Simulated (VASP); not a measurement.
**AlN: GW quasiparticle gap**

Aim: the quasiparticle gap of AlN, and what it costs to get it. The cell is of the zinc-blende type, one of the forms listed for this formula. The start is a computed cell from the Materials Project.

Method: PBE; plane waves and PAW (Al_GW, N_GW), in the first sound run; inputs show where later runs differ, in VASP 6.6.1.

## 1. The starting structure

The structure is cubic, space group F-43m (No. 216). Conventional cell: a = 4.368 Å, b = 4.368 Å, c = 4.368 Å, α = 90.00°, β = 90.00°, γ = 90.00°. Nearest to Al lie 4 N at 1.89 Å. Nearest to N lie 4 Al at 1.89 Å. Farther neighbours and most contacts between anions are not listed.

As a file:

```xyz
2
Lattice="0.0000 2.1840 2.1840 2.1840 0.0000 2.1840 2.1840 2.1840 0.0000" Properties=species:S:1:pos:R:3 pbc="T T T"
Al    0.0000    0.0000    0.0000
N     3.2760    3.2760    3.2760
```

## 2. Ground state, k-mesh 4×4×4

The orbitals come from a self-consistent PBE run with a tight EDIFF and a narrow smearing. KPOINTS_OPT adds the bands along a path, which shows whether the mesh holds the band edges.

The input, INCAR:

```
SYSTEM = AlN
PREC = Accurate
ENCUT = 450
EDIFF = 1E-08
NELM = 100
ISMEAR = 0
SIGMA = 0.01
LREAL = .FALSE.
ALGO = Normal
GGA = PE
NBANDS = 10
LORBIT = 11
LWAVE = .TRUE.
LCHARG = .FALSE.
KPAR = 8
```

The input, POSCAR:

```
AlN
1.0
    0.0000000000      2.1839935596      2.1839935596
    2.1839935596      0.0000000000      2.1839935596
    2.1839935596      2.1839935596      0.0000000000
Al N
1 1
Direct
    0.0000000000      0.0000000000      0.0000000000
    0.7500000000      0.7500000000      0.7500000000
```

The input, KPOINTS:

```
Automatic mesh
0
Gamma
4 4 4
0 0 0
```

The input, KPOINTS_OPT:

```
Line mode
12
Line-mode
Reciprocal
  0.00000000   0.00000000   0.00000000 GAMMA
  0.50000000   0.00000000   0.50000000 X

  0.50000000   0.00000000   0.50000000 X
  0.50000000   0.25000000   0.75000000 W

  0.50000000   0.25000000   0.75000000 W
  0.37500000   0.37500000   0.75000000 K

  0.37500000   0.37500000   0.75000000 K
  0.00000000   0.00000000   0.00000000 GAMMA

  0.00000000   0.00000000   0.00000000 GAMMA
  0.50000000   0.50000000   0.50000000 L

  0.50000000   0.50000000   0.50000000 L
  0.62500000   0.25000000   0.62500000 U

  0.62500000   0.25000000   0.62500000 U
  0.50000000   0.25000000   0.75000000 W

  0.50000000   0.25000000   0.75000000 W
  0.50000000   0.50000000   0.50000000 L

  0.50000000   0.50000000   0.50000000 L
  0.37500000   0.37500000   0.75000000 K

  0.62500000   0.25000000   0.62500000 U
  0.50000000   0.00000000   0.50000000 X
```

Potentials, in the order of the species: Al_GW and N_GW (PBE family, release 64).

The run is started by

```bash
$ mpirun -np 8 vasp_std
```

Output:

```text
[banner, memory and clock lines left out]
running    8 mpi-ranks, on    1 nodes
 distrk:  each k-point on    1 cores,    8 groups
 distr:  one band on    1 cores,    1 groups

 POSCAR found type information on POSCAR AlN
 POSCAR found :  2 types and       2 ions
|                                                                             |
|           W    W    AA    RRRRR   N    N  II  N    N   GGGG   !!!           |
|           W    W   A  A   R    R  NN   N  II  NN   N  G    G  !!!           |
|           W    W  A    A  R    R  N N  N  II  N N  N  G       !!!           |
|           W WW W  AAAAAA  RRRRR   N  N N  II  N  N N  G  GGG   !            |
|           WW  WW  A    A  R   R   N   NN  II  N   NN  G    G                |
|           W    W  A    A  R    R  N    N  II  N    N   GGGG   !!!           |
|                                                                             |
|     For optimal performance we recommend to set                             |
|       NCORE = 2 up to number-of-cores-per-socket                            |
|     NCORE specifies how many cores store one orbital (NPAR=cpu/NCORE).      |
|     This setting can greatly improve the performance of VASP for DFT.       |
|     The default, NCORE=1 might be grossly inefficient on modern             |
|     multi-core architectures or massively parallel machines. Do your        |
|     Unfortunately you need to use the default for GW and RPA                |
|     calculations (for HF NCORE is supported but not extensively tested      |
|     yet).                                                                   |
|                                                                             |

 LDA part: xc-table for (Slater+PW92), standard interpolation
 POSCAR, INCAR and KPOINTS ok, starting setup
 FFT: planning ... GRIDC
 FFT: planning ... GRID_SOFT
 FFT: planning ... GRID
 WAVECAR not read
 entering main loop
       N       E                     dE             d eps       ncg     rms          rms(c)
DAV:   1     0.122973354571E+02    0.12297E+02   -0.41417E+03   168   0.651E+02
DAV:   2    -0.164114071548E+02   -0.28709E+02   -0.26058E+02   216   0.162E+02
DAV:   3    -0.172107045297E+02   -0.79930E+00   -0.79748E+00   222   0.213E+01
DAV:   4    -0.172133811937E+02   -0.26767E-02   -0.26758E-02   206   0.118E+00
DAV:   5    -0.172133996599E+02   -0.18466E-04   -0.18466E-04   206   0.115E-01    0.857E+00
DAV:   6    -0.148511830546E+02    0.23622E+01   -0.12056E+01   220   0.250E+01    0.220E+00
DAV:   7    -0.148315762188E+02    0.19607E-01   -0.96182E-02   178   0.264E+00    0.142E+00
DAV:   8    -0.148253232563E+02    0.62530E-02   -0.27055E-02   170   0.282E+00    0.190E-01
DAV:   9    -0.148250584410E+02    0.26482E-03   -0.19882E-03   250   0.395E-01    0.620E-02
DAV:  10    -0.148251881475E+02   -0.12971E-03   -0.14268E-04   172   0.917E-02    0.153E-02
DAV:  11    -0.148251865307E+02    0.16168E-05   -0.76464E-06   220   0.297E-02    0.267E-03
DAV:  12    -0.148251867510E+02   -0.22027E-06   -0.30079E-07   182   0.466E-03    0.450E-04
DAV:  13    -0.148251867507E+02    0.32202E-09   -0.39249E-08   194   0.165E-03
   1 F= -.14825187E+02 E0= -.14825187E+02  d E =-.656147E-13
 Start KPOINTS_OPT (optional k-point list driver)
k-point batch [1-8\120]
       N       E                     dE             ncg
DAV:   1     0.375688419893E+03   -0.29065E+03      160
DAV:   2     0.533899398293E+02   -0.32230E+03      222
DAV:   3     0.439868164462E+02   -0.94031E+01      204
DAV:   4     0.439333108373E+02   -0.53506E-01      214
DAV:   5     0.439324935668E+02   -0.81727E-03      198
DAV:   6     0.439324686775E+02   -0.24889E-04      228
DAV:   7     0.439324683546E+02   -0.32287E-06      200
DAV:   8     0.439324683514E+02   -0.32300E-08      232
[...]
k-point batch [113-120\120]
       N       E                     dE             ncg
DAV:   1     0.196978231011E+03   -0.26236E+04      160
DAV:   2    -0.120191820926E+02   -0.20900E+03      216
DAV:   3    -0.176080149266E+02   -0.55888E+01      186
DAV:   4    -0.176402903601E+02   -0.32275E-01      220
DAV:   5    -0.176406688132E+02   -0.37845E-03      200
DAV:   6    -0.176406736420E+02   -0.48288E-05      232
DAV:   7    -0.176406736518E+02   -0.97208E-08      196
 writing wavefunctions
```

The job ended after 13 s (8 MPI ranks of AMD EPYC 7571, shared host; peak memory 0.87 GiB).

The logs omit lines about the potential files and the build; timing stands in the text.

From OUTCAR (step 2):

```text
ion  position               nearest neighbor table
   1  0.000  0.000  0.000-   2 1.89   2 1.89   2 1.89   2 1.89
   2  0.750  0.750  0.750-   1 1.89   1 1.89   1 1.89   1 1.89

  LATTYP: Found a face centered cubic cell.
 ALAT       =     4.3679871192

 Subroutine GETGRP returns: Found 24 space group operations
 (whereof 24 operations were pure point group operations)

The static configuration has the point symmetry T_d .

 Found      8 irreducible k-points:

   k-points           NKPTS =      8   k-points in BZ     NKDIM =      8   number of bands    NBANDS=     10

   dimension x,y,z NGX =    24 NGY =   24 NGZ =   24
   dimension x,y,z NGXF=    48 NGYF=   48 NGZF=   48

   ENCUT  =  450.0 eV  33.07 Ry    5.75 a.u.   5.34  5.34  5.34*2*pi/ulx,y,z

   NELECT =       8.0000    total number of electrons

 k-points in reciprocal lattice and weights: Automatic mesh
   0.00000000  0.00000000  0.00000000       0.016
   0.25000000  0.00000000  0.00000000       0.125
   0.50000000  0.00000000  0.00000000       0.062
   0.25000000  0.25000000  0.00000000       0.094
   0.50000000  0.25000000  0.00000000       0.375
  -0.25000000  0.25000000  0.00000000       0.188
   0.50000000  0.50000000  0.00000000       0.047
  -0.25000000  0.50000000  0.25000000       0.094

 average (electrostatic) potential at core
       1 -49.9887       2 -59.9679

 E-fermi :   5.0279

 k-point     1 :       0.0000    0.0000    0.0000
  band No.  band energies     occupation
      1     -10.0154      2.00000
      2       4.9809      2.00000
      3       4.9809      2.00000
      4       4.9809      2.00000
      5       9.1564      0.00000
      6      17.5052      0.00000
      7      17.5052      0.00000
      8      17.5052      0.00000
      9      22.6353      0.00000
    ...

 k-point     2 :       0.2500    0.0000    0.0000
  band No.  band energies     occupation
      1      -9.1639      2.00000
      2       1.7087      2.00000
      3       4.7232      2.00000
      4       4.7232      2.00000
      5      11.4195      0.00000
      6      15.9276      0.00000
      7      17.2748      0.00000
      8      17.2748      0.00000
      9      21.2217      0.00000
    ...

 k-point     3 :       0.5000    0.0000    0.0000
  band No.  band energies     occupation
      1      -7.9629      2.00000
      2      -0.8945      2.00000
      3       4.4962      2.00000
      4       4.4962      2.00000
      5      12.3355      0.00000
      6      14.8321      0.00000
      7      16.0961      0.00000
      8      16.0961      0.00000
      9      22.9394      0.00000
    ...

  Total        0.3180196      0.3180196      0.3180196      0.0000000     -0.0000000      0.0000000
  in kB       24.4557205     24.4557205     24.4557205      0.0000000     -0.0000000      0.0000000
  external PRESSURE =      24.4557205 kB  Pullay stress =       0.0000000 kB

  energy-cutoff  :      450.00
  volume of cell :       20.83
      direct lattice vectors                 reciprocal lattice vectors
     0.000000000  2.183993560  2.183993560    -0.228938404  0.228938404  0.228938404
     2.183993560  0.000000000  2.183993560     0.228938404 -0.228938404  0.228938404
     2.183993560  2.183993560  0.000000000     0.228938404  0.228938404 -0.228938404

 POSITION                                       TOTAL-FORCE (eV/Angst)
 -----------------------------------------------------------------------------------
      0.00000      0.00000      0.00000         0.000000      0.000000      0.000000
      3.27599      3.27599      3.27599        -0.000000     -0.000000     -0.000000
 -----------------------------------------------------------------------------------
    total drift:                                0.000000      0.000000      0.000000

  FREE ENERGIE OF THE ION-ELECTRON SYSTEM (eV)
  ---------------------------------------------------
  free  energy   TOTEN  =       -14.8251867507 eV

  energy  without entropy=      -14.8251867507  energy(sigma->0) =      -14.82518675

 total charge
# of ion       s       p       d       tot
------------------------------------------
    1        0.435   0.560   0.217   1.212
    2        1.190   2.577   0.000   3.766
--------------------------------------------------
tot          1.625   3.136   0.217   4.978

[... 3 further parts left out ...]
```

This step gave:

* free energy (TOTEN): -14.83 eV
* Fermi energy: 5.028 eV
* pressure: 2.446 GPa
* least gap on mesh and path: 3.290 eV
* least direct gap on mesh and path: 4.175 eV

The highest empty bands on the path are converged less tightly, to about 0.1 eV. The electronic bands at the labelled points (eV, zero at the valence-band top; v1 is the highest filled band, c1 the lowest empty one):

```
          point     v3     v2     v1    c1     c2
              Γ   0.00   0.00   0.00  4.18  12.52
0.45 of the way  -2.59  -0.86  -0.86  6.09  10.47
              X  -4.92  -1.78  -1.78  3.29   8.59
0.45 of the way  -4.64  -2.31  -2.24  4.36   9.46
              W  -3.79  -3.45  -2.71  6.03  11.41
0.45 of the way  -4.09  -3.51  -2.08  5.68  10.56
              K  -4.27  -3.65  -1.38  5.14  10.09
0.45 of the way  -3.84  -1.77  -0.28  7.62   9.82
              Γ   0.00   0.00   0.00  4.18  12.52
0.55 of the way  -3.65  -0.29  -0.29  6.62  10.78
              L  -5.88  -0.48  -0.48  7.35   9.85
0.45 of the way  -5.43  -1.78  -0.79  7.39   8.93
              U  -4.27  -3.65  -1.38  5.14  10.09
0.45 of the way  -4.14  -3.55  -1.90  5.55  10.42
              W  -3.79  -3.45  -2.71  6.03  11.41
0.55 of the way  -5.28  -2.02  -1.01  7.29   9.01
              L  -5.88  -0.48  -0.48  7.35   9.85
0.55 of the way  -5.23  -2.21  -0.89  6.93   9.33
              K  -4.27  -3.65  -1.38  5.14  10.09
      jump to U  -4.27  -3.65  -1.38  5.14  10.09
0.55 of the way  -4.78  -2.38  -1.70  3.83   9.04
              X  -4.92  -1.78  -1.78  3.29   8.59
```

Of the projections kept (Al, N), the largest for each band there; the rest of the weight can lie on other orbitals:

```
point      v3      v2      v1       c1       c2
    Γ  N 0.85  N 0.85  N 0.85   N 0.71  Al 1.00
    X  N 0.58  N 0.75  N 0.75  Al 0.82  Al 1.00
    W  N 0.57  N 0.72  N 0.67   N 0.61   N 0.64
    K  N 0.58  N 0.66  N 0.77  Al 0.64  Al 0.57
    Γ  N 0.85  N 0.85  N 0.85   N 0.71  Al 1.00
    L  N 0.55  N 0.82  N 0.82  Al 0.65   N 0.82
```

The electronic bands as a text plot (rows in eV, shown from -5.9 to 8.6 only):

```
    8.3 |
    7.7 |                  +++            +++         ++ ++
    7.1 |                     +        +++           +  +  +
    6.5 |                 +           +      +      +
    5.9 |   ++       +++       +     +        +  +++        +
    5.3 |  +  +     +   ++      +   +          ++            +
    4.7 |++                      + +                          +
    4.1 |      ++  +              +                            +
    3.5 |        ++                                             +
    2.8 |
    2.2 |
    1.6 |
    1.0 |
    0.4 |
   -0.2 |***                *************
   -0.8 | * *             **   **  *     *****       *******
   -1.4 |  * ***        **    *     *         **    * *   * ***
   -2.0 |   *   ****   *     * *     *      *   *  * *     *   **
   -2.6 |           ***    **                *   ** *          *
   -3.2 |    *       **   *   *               *  ***        * *
   -3.8 |     *      *****   *        *        ****          *
   -4.4 |      **   *  ******          *      ***  *         **
   -5.0 |        ***                         *      *      **  **
   -5.6 |                               *****        ******
         Γ       X    W  K        Γ      L     U  W     L   K|U X
```

The cell has a gap of 3.29 eV on mesh and path and a pressure of +2.4 GPa, which holds the misfit of the given cell and coordinates with this functional, and any error of cutoff, mesh and data sets.

## 3. Empty bands, k-mesh 4×4×4

ALGO = Exact makes the empty bands from the converged ground state in one step. LOPTICS writes the k-derivatives of the orbitals (WAVEDER), which give the long-wavelength limit of the screening.

The input, INCAR:

```
SYSTEM = AlN
PREC = Accurate
ENCUT = 450
ISMEAR = 0
SIGMA = 0.01
LREAL = .FALSE.
GGA = PE
NBANDS = 48
ALGO = Exact
NELM = 1
LWAVE = .TRUE.
LCHARG = .FALSE.
LOPTICS = .TRUE.
NEDOS = 1000
CSHIFT = 0.1
```

POSCAR is that of step 2.

KPOINTS is that of step 2.

The run is started by

```bash
$ mpirun -np 8 vasp_std
```

Output:

```text
[banner, memory and clock lines left out]
running    8 mpi-ranks, on    1 nodes
 distrk:  each k-point on    8 cores,    1 groups
 distr:  one band on    1 cores,    8 groups

 POSCAR found type information on POSCAR AlN
 POSCAR found :  2 types and       2 ions
 [... a notice as in an earlier step ...]

 LDA part: xc-table for (Slater+PW92), standard interpolation
 found WAVECAR, reading the header
  number of bands has changed, file:    10 present:    48
  trying to continue reading WAVECAR, but it might fail
 POSCAR, INCAR and KPOINTS ok, starting setup
 FFT: planning ... GRIDC
 FFT: planning ... GRID_SOFT
 FFT: planning ... GRID
 reading WAVECAR
 random initialization beyond band           10
 the WAVECAR file was read successfully
 initial charge from wavefunction
 entering main loop
       N       E                     dE             d eps       ncg     rms          rms(c)
DIA:   1    -0.148251867536E+02   -0.14825E+02    0.00000E+00     0   0.000E+00
   1 F= -.14825187E+02 E0= -.14825187E+02  d E =-.145509E-59
 writing wavefunctions
 optical routines
 imaginary and real dielectric function
 recalculating local potential from charge density
 direction            1
 direction            2
 direction            3
```

Run time: 6.2 s. Hardware: 8 MPI ranks; peak memory 0.66 GiB; 30 s of CPU time.

From OUTCAR (step 3):

```text
The static configuration has the point symmetry T_d .

 Found      8 irreducible k-points:

   k-points           NKPTS =      8   k-points in BZ     NKDIM =      8   number of bands    NBANDS=     48

   NELECT =       8.0000    total number of electrons

 E-fermi :   5.0947

 k-point     2 :       0.2500    0.0000    0.0000
  band No.  band energies     occupation
      1      -9.1639      2.00000
      2       1.7087      2.00000
      3       4.7233      2.00000
      4       4.7233      2.00000
      5      11.4195      0.00000
      6      15.9276      0.00000
      7      17.2748      0.00000
      8      17.2748      0.00000
      9      21.2217      0.00000
    ...

 k-point     3 :       0.5000    0.0000    0.0000
  band No.  band energies     occupation
      1      -7.9629      2.00000
      2      -0.8945      2.00000
      3       4.4963      2.00000
      4       4.4963      2.00000
      5      12.3355      0.00000
      6      14.8321      0.00000
      7      16.0961      0.00000
      8      16.0961      0.00000
      9      22.9395      0.00000
    ...

  Total        0.3178299      0.3178299      0.3178299      0.0000000      0.0000000      0.0000000
  in kB       24.4411296     24.4411296     24.4411296      0.0000000      0.0000000      0.0000000
  external PRESSURE =      24.4411296 kB  Pullay stress =       0.0000000 kB

 POSITION                                       TOTAL-FORCE (eV/Angst)
 -----------------------------------------------------------------------------------
      0.00000      0.00000      0.00000        -0.000000     -0.000000     -0.000000
      3.27599      3.27599      3.27599         0.000000      0.000000      0.000000
 -----------------------------------------------------------------------------------
    total drift:                                0.000000      0.000000      0.000000

  FREE ENERGIE OF THE ION-ELECTRON SYSTEM (eV)
  ---------------------------------------------------
  free  energy   TOTEN  =       -14.8251867536 eV

  energy  without entropy=      -14.8251867536  energy(sigma->0) =      -14.82518675

 plasma frequency squared (from intraband transitions) (eV^2)
  --------------------------------------------------------------------------------------
       0.000       0.000       0.000
       0.000       0.000       0.000
       0.000       0.000       0.000

[... 9 parts as in an earlier step ...]

[... 3 further parts left out ...]
```

The gap is read on the k-mesh alone, so it is an upper bound where the band edges lie off the mesh.

A gap read on the k-mesh alone can miss the band edges.

This step gave:

| Property | Result |
| --- | --- |
| gap on the k-mesh | 3.290 eV |
| least direct gap on the k-mesh | 4.175 eV |

WAVECAR now holds 48 bands for 8 electrons. Its independent-particle dielectric tensor has xx, yy, zz = 5.4, 5.4, 5.4 on this mesh, which isn't tested for convergence in mesh or bands and lacks local fields.

(Continued in part 2 of 3.)

[Lines on the potential files, build, host, timing and source positions are cut from VASP's logs without a mark.]

[Logs are printed without paths, hosts, clocks, repeated set-up lines and the standing remarks that a program may print on its own settings, such as how far it seeks lower states.]

[Hosts, paths, dates, database ids (printed as entryN), source tags and the programs' standing remarks are cut or masked in the printed files.]

[Pressures printed for these runs are not shown converged in the cutoff: they can be off by several GPa and have the wrong sign.]

[In band tables of VASP the shares of atoms and orbitals are scaled to a sum of 1 inside the atoms' spheres.]
